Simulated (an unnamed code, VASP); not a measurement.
# Cross-check of RuS between VASP and the unnamed code

One calculation is typed for both programs; each brings its own data sets and cutoff. How far apart do they land? The cell is invented: As first built, before any earlier steps moved the atoms: it takes the ZrS structure with some of its atoms replaced by other elements, volume scaled by an estimate. It may not be a known or stable phase. The cell comes out of the VASP series on this material, whose earlier steps may have relaxed, scaled or displaced it; both programs get it as it stands.

Main program and level: unnamed code; plane waves, with VASP 6.6.1 beside it; band structure at PBEsol and band structure at PBE, spin-orbit coupling.

### 1. The structure

It takes space group Fm-3m (No. 225, cubic). Conventional cell: a = 4.901 Å, b = 4.901 Å, c = 4.901 Å, α = 90.00°, β = 90.00°, γ = 90.00°. Nearest to Ru lie 6 S at 2.45 Å. Nearest to S lie 6 Ru at 2.45 Å. As first built, before any earlier steps moved the atoms: sites of the ZrS structure (space group 225) filled with other elements, volume scaled by an estimate. Farther neighbours and most contacts between anions are not listed.

### 2. VASP: band structure, PBEsol

The same path points are solved in both programs, so levels can be compared one by one.

Lines of VASP's logs that name or quote its potential files are left out.

The input, INCAR:

```
SYSTEM = RuS
PREC = Accurate
ENCUT = 400
EDIFF = 1E-06
NELM = 100
ISMEAR = 0
SIGMA = 0.02
LREAL = .FALSE.
ALGO = Normal
GGA = PS
NBANDS = 22
LORBIT = 11
LWAVE = .FALSE.
LCHARG = .FALSE.
KPAR = 4
```

The input, POSCAR:

```
RuS
1.0
    0.0000000000      2.4502571123      2.4502571123
    2.4502571123      0.0000000000      2.4502571123
    2.4502571123      2.4502571123      0.0000000000
Ru S
1 1
Direct
    0.0000000000      0.0000000000      0.0000000000
    0.5000000000      0.5000000000      0.5000000000
```

The input, KPOINTS:

```
Automatic mesh
0
Gamma
5 5 5
0 0 0
```

The input, KPOINTS_OPT:

```
Line mode
16
Line-mode
Reciprocal
  0.00000000   0.00000000   0.00000000 GAMMA
  0.50000000   0.00000000   0.50000000 X

  0.50000000   0.00000000   0.50000000 X
  0.50000000   0.25000000   0.75000000 W

  0.50000000   0.25000000   0.75000000 W
  0.37500000   0.37500000   0.75000000 K

  0.37500000   0.37500000   0.75000000 K
  0.00000000   0.00000000   0.00000000 GAMMA

  0.00000000   0.00000000   0.00000000 GAMMA
  0.50000000   0.50000000   0.50000000 L

  0.50000000   0.50000000   0.50000000 L
  0.62500000   0.25000000   0.62500000 U

  0.62500000   0.25000000   0.62500000 U
  0.50000000   0.25000000   0.75000000 W

  0.50000000   0.25000000   0.75000000 W
  0.50000000   0.50000000   0.50000000 L

  0.50000000   0.50000000   0.50000000 L
  0.37500000   0.37500000   0.75000000 K

  0.62500000   0.25000000   0.62500000 U
  0.50000000   0.00000000   0.50000000 X
```

PAW data sets: Ru_pv and S (PBE family, release 64).

Run with:

```bash
mpirun -np 4 vasp_std
```

Numbers of over 12 decimals in the logs are rounded to 6 here.

The program printed:

```text
[banner, memory and clock lines left out]
running    4 mpi-ranks, on    1 nodes
 distrk:  each k-point on    1 cores,    4 groups
 distr:  one band on    1 cores,    1 groups

 POSCAR found type information on POSCAR RuS
 POSCAR found :  2 types and       2 ions
|                                                                             |
|               ----> ADVICE to this user running VASP <----                  |
|                                                                             |
|     You enforced a specific xc type in the INCAR file but a different       |
|     [... a line on the potential file left out ...]
|     I HOPE YOU KNOW WHAT YOU ARE DOING!                                     |
|                                                                             |

 LDA part: xc-table for (Slater+PW92), standard interpolation
 POSCAR, INCAR and KPOINTS ok, starting setup
 FFT: planning ... GRIDC
 FFT: planning ... GRID_SOFT
 FFT: planning ... GRID
 WAVECAR not read
 entering main loop
       N       E                     dE             d eps       ncg     rms          rms(c)
DAV:   1     0.143331409747E+03    0.14333E+03   -0.95007E+03   440   0.745E+02
DAV:   2    -0.976418492101E+01   -0.15310E+03   -0.14706E+03   494   0.246E+02
DAV:   3    -0.142749999204E+02   -0.45108E+01   -0.44237E+01   512   0.430E+01
DAV:   4    -0.142972839405E+02   -0.22284E-01   -0.22279E-01   500   0.335E+00
DAV:   5    -0.142974085513E+02   -0.12461E-03   -0.12461E-03   518   0.255E-01    0.157E+01
DAV:   6    -0.139822540839E+02    0.31515E+00   -0.18266E+00   488   0.107E+01    0.753E+00
DAV:   7    -0.138767409421E+02    0.10551E+00   -0.50193E-01   476   0.509E+00    0.558E+00
DAV:   8    -0.138527129711E+02    0.24028E-01   -0.69987E-02   488   0.210E+00    0.970E-01
DAV:   9    -0.138506039541E+02    0.21090E-02   -0.31601E-03   476   0.435E-01    0.344E-01
DAV:  10    -0.138500244220E+02    0.57953E-03   -0.68621E-04   536   0.226E-01    0.215E-01
DAV:  11    -0.138500098123E+02    0.14610E-04   -0.23702E-05   482   0.338E-02    0.886E-02
DAV:  12    -0.138500018024E+02    0.80099E-05   -0.16283E-06   460   0.108E-02    0.444E-02
DAV:  13    -0.138499982785E+02    0.35238E-05   -0.15678E-06   416   0.102E-02    0.182E-02
DAV:  14    -0.138499973129E+02    0.96562E-06   -0.35357E-07   274   0.478E-03
   1 F= -.13849997E+02 E0= -.13847418E+02  d E =-.515905E-02
 Start KPOINTS_OPT (optional k-point list driver)
k-point batch [1-10\160]
       N       E                     dE             ncg
DAV:   1     0.424530707160E+03   -0.10949E+04      448
DAV:   2    -0.111945141315E+04   -0.15440E+04      494
DAV:   3    -0.115373175133E+04   -0.34280E+02      518
DAV:   4    -0.115387906472E+04   -0.14731E+00      490
DAV:   5    -0.115387999026E+04   -0.92554E-03      522
DAV:   6    -0.115387999914E+04   -0.88800E-05      496
DAV:   7    -0.115387999923E+04   -0.92668E-07      452
[...]
k-point batch [151-160\160]
       N       E                     dE             ncg
DAV:   1     0.363658726897E+03   -0.71506E+04      448
DAV:   2    -0.113746873761E+04   -0.15011E+04      500
DAV:   3    -0.117509523942E+04   -0.37627E+02      536
DAV:   4    -0.117527474772E+04   -0.17951E+00      462
DAV:   5    -0.117527597356E+04   -0.12258E-02      562
DAV:   6    -0.117527598640E+04   -0.12839E-04      476
DAV:   7    -0.117527598654E+04   -0.14301E-06      482
```

From OUTCAR (step 2):

```text
ion  position               nearest neighbor table
   1  0.000  0.000  0.000-   2 2.45   2 2.45   2 2.45   2 2.45   2 2.45   2 2.45
   2  0.500  0.500  0.500-   1 2.45   1 2.45   1 2.45   1 2.45   1 2.45   1 2.45

  LATTYP: Found a face centered cubic cell.
 ALAT       =     4.9005142246

 Subroutine GETGRP returns: Found 48 space group operations
 (whereof 48 operations were pure point group operations)

The static configuration has the point symmetry O_h .

 Found     10 irreducible k-points:

   k-points           NKPTS =     10   k-points in BZ     NKDIM =     10   number of bands    NBANDS=     22

   dimension x,y,z NGX =    24 NGY =   24 NGZ =   24
   dimension x,y,z NGXF=    48 NGYF=   48 NGZF=   48

   ENCUT  =  400.0 eV  29.40 Ry    5.42 a.u.   5.65  5.65  5.65*2*pi/ulx,y,z

   NELECT =      20.0000    total number of electrons

 k-points in reciprocal lattice and weights: Automatic mesh
   0.00000000  0.00000000  0.00000000       0.008
   0.20000000  0.00000000  0.00000000       0.064
   0.40000000  0.00000000  0.00000000       0.064
   0.20000000  0.20000000  0.00000000       0.048
   0.40000000  0.20000000  0.00000000       0.192
  -0.40000000  0.20000000  0.00000000       0.192
  -0.20000000  0.20000000  0.00000000       0.096
   0.40000000  0.40000000  0.00000000       0.048
  -0.40000000  0.40000000  0.00000000       0.096
  -0.40000000  0.40000000  0.20000000       0.192

 average (electrostatic) potential at core
       1 -68.9957       2 -82.7523

 E-fermi :  10.1476

 k-point     1 :       0.0000    0.0000    0.0000
  band No.  band energies     occupation
    ...
      8       7.8125      2.00000
      9       7.8125      2.00000
     10       8.1516      2.00000
     11       8.1516      2.00000
     12       8.1516      2.00000
     13      14.4534      0.00000
     14      20.5106      0.00000
     15      21.8971      0.00000
     16      22.3706      0.00000
     17      22.3706      0.00000
    ...

 k-point     2 :       0.2000    0.0000    0.0000
  band No.  band energies     occupation
    ...
      6       5.7223      2.00000
      7       5.7223      2.00000
      8       8.2338      2.00000
      9       8.2338      2.00000
     10       8.9800      2.00000
     11      10.9336      0.00000
     12      10.9336      0.00000
     13      16.1114      0.00000
     14      19.3050      0.00000
     15      20.9653      0.00000
    ...

 k-point     3 :       0.4000    0.0000    0.0000
  band No.  band energies     occupation
    ...
      6       4.5341      2.00000
      7       4.5341      2.00000
      8       9.2642      2.00000
      9       9.2642      2.00000
     10       9.9556      2.00000
     11      13.7416      0.00000
     12      13.7416      0.00000
     13      14.3223      0.00000
     14      17.8577      0.00000
     15      17.8577      0.00000
    ...

  Total       -1.1279156     -1.1279156     -1.1279156      0.0000000     -0.0000000      0.0000000
  in kB      -61.4217564    -61.4217564    -61.4217564      0.0000000     -0.0000000      0.0000000
  external PRESSURE =     -61.4217564 kB  Pullay stress =       0.0000000 kB

  energy-cutoff  :      400.00
  volume of cell :       29.42
      direct lattice vectors                 reciprocal lattice vectors
     0.000000000  2.450257112  2.450257112    -0.204060218  0.204060218  0.204060218
     2.450257112  0.000000000  2.450257112     0.204060218 -0.204060218  0.204060218
     2.450257112  2.450257112  0.000000000     0.204060218  0.204060218 -0.204060218

 POSITION                                       TOTAL-FORCE (eV/Angst)
 -----------------------------------------------------------------------------------
      0.00000      0.00000      0.00000         0.000000      0.000000      0.000000
      2.45026      2.45026      2.45026        -0.000000     -0.000000     -0.000000
 -----------------------------------------------------------------------------------
    total drift:                                0.000000     -0.000000     -0.000000

  FREE ENERGIE OF THE ION-ELECTRON SYSTEM (eV)
  ---------------------------------------------------
  free  energy   TOTEN  =       -13.8499973129 eV

  energy  without entropy=      -13.8448382625  energy(sigma->0) =      -13.84741779

 total charge
# of ion       s       p       d       tot
------------------------------------------
    1        0.276   6.174   6.142  12.592
    2        1.307   2.317   0.000   3.624
--------------------------------------------------
tot          1.583   8.491   6.142  16.216

[... 3 further parts left out ...]
```

This run has no spin polarisation, although Ru can carry a moment. At this level the cell is under a tension of 6.1 GPa, so at these settings it is away from equilibrium.

### 3. The unnamed code: band structure, PBEsol

The unnamed code runs on its default PAW (the set named soft_2) files.

The same cell, functional, mesh and smearing now go to the unnamed code, which takes its cutoff from its data sets.

The input, input.yaml:

```yaml
crystal:
  lattice:
    - [0.0, 2.4502571123, 2.4502571123]
    - [2.4502571123, 0.0, 2.4502571123]
    - [2.4502571123, 2.4502571123, 0.0]
  atoms:
    - { symbol: Ru, position: [0.0, 0.0, 0.0] }
    - { symbol: S, position: [0.5, 0.5, 0.5] }
hamiltonian:
  xc: pbesol
  pseudopotentials: { kind: paw }
kpoints:
  mp_grid: { grid: [5, 5, 5] }
  band_path:
    path:
      - [0.0, 0.0, 0.0]
      - [0.16667, 0.0, 0.16667]
      - [0.33333, 0.0, 0.33333]
      - [0.5, 0.0, 0.5]
      - [0.5, 0.08333, 0.58333]
      - [0.5, 0.18333, 0.68333]
      - [0.5, 0.25, 0.75]
      - [0.45, 0.3, 0.75]
      - [0.40833, 0.34167, 0.75]
      - [0.35, 0.35, 0.7]
      - [0.225, 0.225, 0.45]
      - [0.075, 0.075, 0.15]
      - [0.03333, 0.03333, 0.03333]
      - [0.23333, 0.23333, 0.23333]
      - [0.4, 0.4, 0.4]
      - [0.51667, 0.46667, 0.51667]
      - [0.55833, 0.38333, 0.55833]
      - [0.60833, 0.28333, 0.60833]
      - [0.60833, 0.25, 0.64167]
      - [0.55833, 0.25, 0.69167]
      - [0.51667, 0.25, 0.73333]
      - [0.5, 0.3, 0.7]
      - [0.5, 0.38333, 0.61667]
      - [0.5, 0.48333, 0.51667]
      - [0.475, 0.475, 0.55]
      - [0.425, 0.425, 0.65]
      - [0.38333, 0.38333, 0.73333]
      - [0.59167, 0.18333, 0.59167]
      - [0.55, 0.1, 0.55]
      - [0.5, 0.0, 0.5]
    npoints: 1
scf:
  occupations: { method: gaussian, width: 0.02 }
  n_extra_bands: 7
output:
  forces: true
  stress: true
  eigenvalues: true
  write_density: true
  write_potential: true
  elf: true
  volumetric_format: npy
```

Run with:

```bash
dft run input.yaml --threads 2 --pin off --max-ram 4608MiB --backend cpu --events-out ev --progress --plain --runs-dir out
```

The program printed:

```text
scf.n_extra_bands = 7 over 11 filled bands (N_el = 22.0): the run solves 18 bands
Engine: dft, aarch64-unknown-linux-gnu
Pseudopotentials: kind: paw
Pseudopotential: Ru, paw, valence charge 16, recommended cutoff 420 eV (normal), Ru.paw
Pseudopotential: S, paw, valence charge 6, recommended cutoff 420 eV (normal), S.paw
Functional definition: PBEsol
  exchange = pbesol_x
  correlation = pbesol_c
Crystal: 2 atoms, lattice volume = 29.422 Å³
Basis set: ecut = 420 eV, 561 PW (Γ), exchange–correlation on 48×48×48 points (8 copies of the dense FFT grid, shifted against one another)
Bands: 18, of which v1, the nominal top of the filled ones, is band 11 counted from 1 (10 counted from 0)
Symmetry: 48 space group operations
Space group: Fm-3m (ITA 225), of the structure as read, at distance tolerance 3.1e-5 Å
k-points: 10 of 125
Non-local potential: Ru, projectors of the file, l = 0: 3, l = 1: 2, l = 2: 2, l = 3: 1
Non-local potential: S, projectors of the file, l = 0: 2, l = 1: 2, l = 2: 2
PAW form: soft (Blöchl's): semilocal exchange-correlation on the pseudo side does not see the compensation charge
PAW frozen core: Ru, regenerated for the run's functional, and the local potential with it (the file was generated under x = pbe(κ = 0.804, μ = 0.219515), c = pbe(β = 0.066725))
PAW frozen core: S, regenerated for the run's functional, and the local potential with it (the file was generated under x = pbe(κ = 0.804, μ = 0.219515), c = pbe(β = 0.066725))
PAW one-centre angular grid: Ru, 590 points (default); XC on 64 Gauss nodes
PAW one-centre angular grid: S, 110 points (default); XC on 64 Gauss nodes
Initial density: superposition of atomic densities (neutral atoms: chi_scale 0, normalization atom), corrected by the library's trained network
Initial wavefunctions: pseudopotential atomic-orbital guess
Functional: x = pbesol(κ = 0.804, μ = 0.123457), c = pbesol(β = 0.046)
SCF iter   1: F=—  HF=-6700.721892 eV  |F-HF|=—  |Δ(HF+E_count)|=         —  Δρ=1.21e-2  dr2=2.47e-2  ethr=1.77e-3  ⟨swp⟩=5.5  Hψ=968  notcnv=0
preconditioner: auto → Kerker (q_TF=auto, 2.599 Å⁻¹)  [metal: Δε(μ)=0.020 eV  Ē_g=11.930 eV  σ=0.020 eV  W_gap=0.42  n_scr=14 (ndim 8)  ℏωp=25.6 eV  f_vac=0.000  D(μ)=18.57/eV (n_scr^D=608)]
SCF iter   2: F=—  HF=-6700.717774 eV  |F-HF|=—  |Δ(HF+E_count)|=   4.12e-3  Δρ=3.67e-3  dr2=4.37e-3  ethr=1.12e-4  ⟨swp⟩=1.9  Hψ=295  notcnv=0  defer=11
SCF iter   3: F=—  HF=-6700.716930 eV  |F-HF|=—  |Δ(HF+E_count)|=   8.44e-4  Δρ=1.71e-3  dr2=5.48e-4  ethr=1.99e-5  ⟨swp⟩=2.7  Hψ=303  notcnv=0  defer=15
SCF iter   4: F=—  HF=-6700.716802 eV  |F-HF|=—  |Δ(HF+E_count)|=   1.29e-4  Δρ=1.12e-3  dr2=1.22e-4  ethr=2.49e-6  ⟨swp⟩=2.5  Hψ=238  notcnv=0  defer=15
SCF iter   5: F=—  HF=-6700.716792 eV  |F-HF|=—  |Δ(HF+E_count)|=   9.23e-6  Δρ=2.68e-4  dr2=6.14e-6  ethr=5.55e-7  ⟨swp⟩=1.0  Hψ=165  notcnv=0  defer=15
SCF iter   6: F=—  HF=-6700.716782 eV  |F-HF|=—  |Δ(HF+E_count)|=   1.02e-5  Δρ=1.93e-5  dr2=6.98e-8  ethr=4.55e-10  ⟨swp⟩=9.9  Hψ=1130  notcnv=0
SCF iter   7: F=-6700.716782 eV  HF=-6700.716782 eV  |F-HF|=5.12e-10  |Δ(HF+E_count)|=   3.47e-8  Δρ=3.66e-6  dr2=1.45e-9  ethr=3.17e-10  ⟨swp⟩=5.1  Hψ=867  notcnv=0
SCF 1 converged in 7 iterations: F = -6700.716782 eV  dr2 = 1.45e-9
  greatest PAW one-centre occupation: 0.999 electrons in one spin orbital (limit 2), on the Ru atom at site 0 (counted from 0), in its partial waves of l = 0
NSCF: frozen V_eff on 30 k-points
SCF converged after 7 iterations
Free energy (F): -6700.716782 eV
Harris-Foulkes:  -6700.716782 eV  (|F-HF|=5.12e-10)
Internal energy: -6700.711520 eV  (E = F + TS)
E sigma→0 (E₀):  -6700.714151 eV
Entropy (-TS):   -0.005262 eV (-2.631 meV/atom)
Fermi energy:    15.925181 eV
--- Per-component energies (eV) ---
  E_band       = -115.685632
  E_kinetic    = 625.327601
  E_local      = -1754.678152  (includes V_loc(G=0)·N_el)
  E_nonlocal   = 377.466985
  E_hartree    = 596.057561
  E_xc         = -285.315633
  E_vxc        = -325.784434  (∫ρ·V_xc dr)
  E_paw        = -3985.554974  (= ΣΔE_a)
  E_vpaw       = -230.132005  (= ΣTr[D̂ρ^β])
  E_aug_tail   = -0.000186  (compensation charges beyond the density's cutoff)
  E_ewald      = -2274.329969
  E_core_change = 0.315245  (= ΣΔE_core)
  E_smearing   = -0.005262  (= −TS)
  E_closure    = 0.000000  (closes the sum)
  Σ components = -6700.716782   (vs F -6700.716782, Δ=0.00e0)
--- Forces (eV/Å), atoms counted from 1 ---
  atom   1  Ru    -0.00000000     0.00000000     0.00000000
  atom   2  S      0.00000000    -0.00000000    -0.00000000
  max |Σ_I F_I| component: 3.94e-30 eV/Å
--- Stress (GPa, compression-positive) ---
       -5.872094       0.000000       0.000000
        0.000000      -5.872094       0.000000
       -0.000000       0.000000      -5.872094
  P = ⅓ Tr σ = -5.8721 GPa (-58.721 kbar)
--- Band table (eV; the first three rows and the last of 10) ---
  k-point 0: bands = [... 7 lower, 13.4889, 13.5937, 13.5937, 13.9400, 13.9400, 13.9400, 20.2320, 26.2786, ... 3 higher]
  k-point 1: bands = [... 7 lower, 11.5073, 14.0095, 14.0095, 14.7583, 16.7140, 16.7140, 21.8850, 25.0158, ... 3 higher]
  k-point 2: bands = [... 7 lower, 10.3186, 15.0416, 15.0416, 15.7342, 19.5229, 19.5229, 20.0712, 23.5362, ... 3 higher]
  k-point 9: bands = [... 7 lower, 10.4826, 14.5667, 15.3307, 15.9196, 15.9403, 17.4965, 22.7498, 23.9489, ... 3 higher]
```

Wall time 1.2 s (2 threads of Arm Neoverse V1, shared host); peak memory 0.27 GiB.

Reading the cycles: dr2 is the Hartree energy of the density residual (eV), the measure of convergence; HF is the Harris–Foulkes estimate of the energy, which meets the free energy F at convergence.

### 4. Comparison

Known differences besides the PAW data sets themselves: the data sets hold 22 valence electrons in the unnamed code (default PAW (the set named soft_2) files) and 20 in VASP; the cutoff is 420 eV in the unnamed code and 400 eV in VASP; the unnamed code makes its cores anew for this functional, VASP keeps those of its PBE data sets; VASP leaves aspherical gradient terms in its spheres out (LASPH is not set), the unnamed code keeps them. Total energies have different zeros and are not compared.

Compared:

```csv
quantity,unnamed code,VASP,difference
pressure (GPa),-5.87,-6.14,+0.27
```

Levels from 3 eV below to 2 eV above the Fermi level differ by 3 meV r.m.s. and 11 meV at most; each VASP level is matched to the nearest of the unnamed code, which flatters the figure a little.

(Part 1 of 2 ends here.)

[Lines on the potential files, build, host, timing and source positions are cut from VASP's logs without a mark.]

[Logs are printed without paths, hosts, clocks, repeated set-up lines and the standing remarks that a program may print on its own settings, such as how far it seeks lower states.]

[Hosts, paths, dates, database ids (printed as entryN), source tags and the programs' standing remarks are cut or masked in the printed files.]
